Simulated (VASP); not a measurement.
Here is the system:

```yaml
crystal:
  lattice:
    - [-2.04105, 2.04105, 7.70479]
    - [2.04105, -2.04105, 7.70479]
    - [2.04105, 2.04105, -7.70479]
  atoms:
    - { symbol: Sr, position: [0.39250, 0.39250, 0.00000] }
    - { symbol: Sr, position: [0.60750, 0.60750, 0.00000] }
    - { symbol: Co, position: [0.00000, 0.00000, 0.00000] }
    - { symbol: Cl, position: [0.82020, 0.82020, 0.00000] }
    - { symbol: Cl, position: [0.17980, 0.17980, 0.00000] }
    - { symbol: O, position: [0.00000, 0.50000, 0.50000] }
    - { symbol: O, position: [0.50000, 0.00000, 0.50000] }
```

All values below come from LDA (Ceperley-Alder, Perdew-Zunger), VASP's LDA PAW potentials (set 64) (plane waves; VASP). Settings: 400 eV cut-off, 4×4×4 Γ-centred mesh, Fermi-Dirac smearing of 0.050 eV, potentials Sr_sv Co Cl O.

At this cut-off the stress carries a Pulay error, which pulls relaxed volumes low. The run has a spin-polarised start. With one Co in the cell, the order is ferromagnetic. Other spin orders were not tried in this run.

What does the run give for the cell moment, energy per atom (σ→0), pressure, largest force, band gap (on the k-mesh) with the smallest direct gap where there is one?

The band gap (on the k-mesh) comes out as none (metal, semimetal or under 0.01 eV). The cell moment comes out as 2.34 μB and the energy per atom (σ→0) is -6.089 eV/atom. The pressure is -103.7 kbar and the largest force is 0.318 eV/Å.

Give the moment on each site (PAW-sphere projection).

```
site  moment (μB)
----  -----------
Sr1          0.00
Sr2          0.00
Co3          2.03
Cl4          0.03
Cl5          0.03
O6           0.09
O7           0.09
```

Total energies compare only between runs with the same potentials, cut-off and functional.

The structure comes from a computed database's CoSr2Cl2O2 entry; how it stands against other phases isn't given here. The cell was not relaxed at this level. The k-mesh is coarse (spacing up to 0.54 per Å, 2π included), so the numbers may not be converged in it.
